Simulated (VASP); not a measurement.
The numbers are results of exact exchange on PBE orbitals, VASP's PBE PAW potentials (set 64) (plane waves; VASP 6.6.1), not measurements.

A VASP calculation is set up with these files.

File KPOINTS:
```
K-points
0
Gamma
4 4 4
```

### INCAR
```
# general
SYSTEM   = Si
PREC     = Normal
ENCUT    = 350   # plane-wave cut-off (eV)
LREAL    = .FALSE.
LASPH    = .TRUE.
ISYM     = 3

# electronic loop
EDIFF    = 1E-8
NELM     = 1
ALGO     = Eigenval

# smearing
ISMEAR   = 0
SIGMA    = 0.01

# functional
GGA      = PE   # PBE
AGGAC    = 0.0
ALDAC    = 0.0
LHFCALC  = .TRUE.
AEXX     = 1.0
PRECFOCK = Normal

# output
LWAVE    = .FALSE.
LCHARG   = .FALSE.
```

POSCAR:
```
Si
1.0
  0.0000000000   2.6788000000   2.6788000000
  2.6788000000   0.0000000000   2.6788000000
  2.6788000000   2.6788000000   0.0000000000
Si
2
Direct
  0.0000000000   0.0000000000   0.0000000000
  0.2500000000   0.2500000000   0.2500000000
```

POTCAR, in this order: Si_GW (PBE.64 set). Program: vasp_std. Read from the step before: WAVECAR.

Output

OSZICAR:
```
       N       E                     dE             d eps       ncg     rms          rms(c)
EIG:   1    -0.184674185652E+02   -0.18467E+02    0.00000E+00     0   0.000E+00
   1 F= -.18467419E+02 E0= -.18467419E+02  d E =-.303468E-53
```

OUTCAR:
```
------------------------ aborting loop because EDIFF is reached ----------------------------------------
  volume of cell :       38.45
      direct lattice vectors                 reciprocal lattice vectors
     0.000000000  2.678800000  2.678800000    -0.186650739  0.186650739  0.186650739
     2.678800000  0.000000000  2.678800000     0.186650739 -0.186650739  0.186650739
     2.678800000  2.678800000  0.000000000     0.186650739  0.186650739 -0.186650739
 POSITION                                       TOTAL-FORCE (eV/Angst)
 -----------------------------------------------------------------------------------
      0.00000      0.00000      0.00000        -0.000000     -0.000000     -0.000000
      1.33940      1.33940      1.33940         0.000000      0.000000      0.000000
 -----------------------------------------------------------------------------------
    total drift:                                0.000001      0.000000      0.000000
  FREE ENERGIE OF THE ION-ELECTRON SYSTEM (eV)
  ---------------------------------------------------
  free  energy   TOTEN  =       -18.4674185652 eV

  energy  without entropy=      -18.4674185652  energy(sigma->0) =      -18.46741857

  exchange ACFDT corr.  =         0.00000000  see jH, gK, PRB 81, 115126
```
(Selected blocks of OUTCAR.)

OUTCAR:
```
 val. band max:        4.2776998586   @ k =   0.0000   0.0000   0.0000

 cond. band min:      10.4788483747   @ k =   0.5000   0.5000   0.0000


 Fermi energy:         6.0198025717

 k-point     1 :       0.0000    0.0000    0.0000
  band No.  band energies     occupation
      1     -13.4760      2.00000
      2       4.2777      2.00000
      3       4.2777      2.00000
      4       4.2777      2.00000
      5      13.0165      0.00000
      6      13.0165      0.00000
      7      13.0165      0.00000
      8      15.1276      0.00000

 k-point     2 :       0.2500    0.0000    0.0000
  band No.  band energies     occupation
      1     -12.2967      2.00000
      2      -1.2254      2.00000
      3       3.2787      2.00000
      4       3.2787      2.00000
      5      12.5846      0.00000
      6      14.2570      0.00000
      7      14.2570      0.00000
      8      18.8825      0.00000

 k-point     3 :       0.5000    0.0000    0.0000
  band No.  band energies     occupation
      1      -9.9933      2.00000
      2      -6.0120      2.00000
      3       2.5476      2.00000
      4       2.5476      2.00000
      5      11.9841      0.00000
      6      13.9920      0.00000
      7      13.9920      0.00000
      8      19.1233      0.00000

 k-point     4 :       0.2500    0.2500    0.0000
  band No.  band energies     occupation
      1     -11.8780      2.00000
      2      -0.5209      2.00000
      3       1.6422      2.00000
      4       1.6422      2.00000
      5      11.0353      0.00000
      6      13.6946      0.00000
      7      17.3412      0.00000
      8      17.3412      0.00000

 k-point     5 :       0.5000    0.2500    0.0000
  band No.  band energies     occupation
      1      -9.4188      2.00000
      2      -5.0520      2.00000
      3      -0.5838      2.00000
      4       1.1181      2.00000
      5      11.5713      0.00000
      6      15.2875      0.00000
      7      17.4683      0.00000
...
```

The energy holds exact exchange and no correlation.

The compound is Si in the diamond structure. This cell is one point of a volume scan, at 0.96 of the reference volume. The k-mesh is coarse (spacing up to 0.51 per Å, 2π included), so the numbers may not be converged in it.
